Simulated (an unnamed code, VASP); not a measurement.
**Two plane-wave programs on In2B**

File INCAR:

```
SYSTEM = In2B
PREC = Accurate
ENCUT = 600
EDIFF = 1E-6
ISMEAR = 0
SIGMA = 0.1
LREAL = .FALSE.
LASPH = .TRUE.
NELM = 100
ALGO = Fast
ISIF = 3
LWAVE = .FALSE.
LCHARG = .FALSE.
GGA = PE
IBRION = 2
NSW = 90
EDIFFG = -0.04
```

Contents of KPOINTS:

```
Automatic mesh
0
G
  6 6 6
  0 0 0
```

The input POSCAR:

```
In2B
1.0
    1.5636577283      0.9027782104      6.0542460434
   -1.5636577283      0.9027782104      6.0542460434
    0.0000000000     -1.8055564207      6.0542460434
In B
2 1
Direct
    0.7484000000      0.7484000000      0.7484000000
    0.5849000000      0.5849000000      0.5849000000
    0.0000000000      0.0000000000      0.0000000000
```

Input for the unnamed code:

```yaml
crystal:
  lattice:
    - [1.5636577283, 0.9027782104, 6.0542460434]
    - [-1.5636577283, 0.9027782104, 6.0542460434]
    - [0.0, -1.8055564207, 6.0542460434]
  atoms:
    - { symbol: In, position: [0.7484, 0.7484, 0.7484] }
    - { symbol: In, position: [0.5849, 0.5849, 0.5849] }
    - { symbol: B, position: [0.0, 0.0, 0.0] }
basis:
  ecutwfc: 420
kpoints:
  mp_grid: { grid: [6, 6, 6] }
hamiltonian:
  xc: pbe
scf:
  occupations: { method: gaussian, width: 0.1 }
  lower_state_search: "off"
output:
  forces: true
  stress: true
  eigenvalues: true
relax:
  adjacent_minimum: "off"
  f_tol: 0.04
  max_steps: 70
  cell: { stress_tol: 0.4 }
```

Alike in both runs: task relaxation of cell and atoms; functional PBE; k mesh 6 × 6 × 6; occupations gaussian, width 0.1 eV; no spin polarisation.

|  | VASP | unnamed code |
| --- | --- | --- |
| version | VASP 6.6.1 | unnamed code |
| potentials or method | VASP PAW PBE potentials, release 64 (In_d, B) | scalar-relativistic, plane waves, PAW |
| plane-wave cutoff (eV) | 600 | 420 |
| valence electrons in the cell | 29 | 29 |

```tsv
	VASP	unnamed code	unnamed code less VASP
gap on the k mesh at the Fermi level, each at its own relaxed structure (eV)	none	none	-
relaxed volume (Å³/atom)	19.85	19.89	+0.043
relaxed cell length with the largest relative difference (Å)	6.080	6.087	+0.0072
energy change over the relaxation (meV/atom)	-314	-314	0.0
```

A gap of «none» marks a metal or a gap that the smearing closes.

Caveats: the k mesh is coarse (spacing up to 0.39 Å⁻¹), so the values aren't converged; the volume moved by over 15 %.

Run times:

|  | unnamed code | VASP |
| --- | --- | --- |
| wall time | 24 s | not given |
| run on | 1 thread | 1 core |
| processor | not recorded | Intel Xeon 6975P-C (Granite Rapids) |
| launch command | `dft run input.yaml --threads 1 --pin off --max-ram 2560MiB --backend cpu --events-out ev --progress --plain --runs-dir out` | `mpirun -np 1 vasp_std > vasp.out` |

Each time is that of a single run on a shared host, so it is rough. The unnamed code's time covers its whole relaxation, of 7 steps. The unnamed code was a development build.
